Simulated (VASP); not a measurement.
Consider the following.

```yaml
crystal:
  lattice:
    - [3.73414, 0.00000, 0.00000]
    - [0.00000, 3.73414, 0.00000]
    - [0.00000, 0.00000, 6.16251]
  atoms:
    - { symbol: Bi, position: [0.00000, 0.50000, 0.78941] }
    - { symbol: Bi, position: [0.50000, 0.00000, 0.21059] }
    - { symbol: O, position: [0.00000, 0.00000, 0.00000] }
    - { symbol: O, position: [0.50000, 0.50000, 0.00000] }
    - { symbol: F, position: [0.50000, 0.00000, 0.64985] }
    - { symbol: F, position: [0.00000, 0.50000, 0.35015] }
```

Computed with PBEsol GGA, VASP's PBE PAW potentials (set 64) (plane waves; VASP). Settings: 520 eV cut-off, 7×7×4 Γ-centred mesh, tetrahedra with Blöchl corrections, potentials Bi_d O F.

The cores are frozen, which limits the accuracy of field gradients.

### Question
Give the principal components of the electric field gradient (V/Å²) and the asymmetry η at each nucleus.

### Answer

```csv
atom,Vxx,Vyy,Vzz,η
Bi1,110.0,110.0,-219.9,0.00
Bi2,110.0,110.0,-219.9,0.00
O3,-9.2,-9.2,18.4,0.00
O4,-9.2,-9.2,18.4,0.00
F5,15.0,15.0,-29.9,0.00
F6,15.0,15.0,-29.9,0.00
```

The structure comes from a computed database's BiOF entry (P4/nmm); how it stands against other phases isn't given here. It was relaxed first.
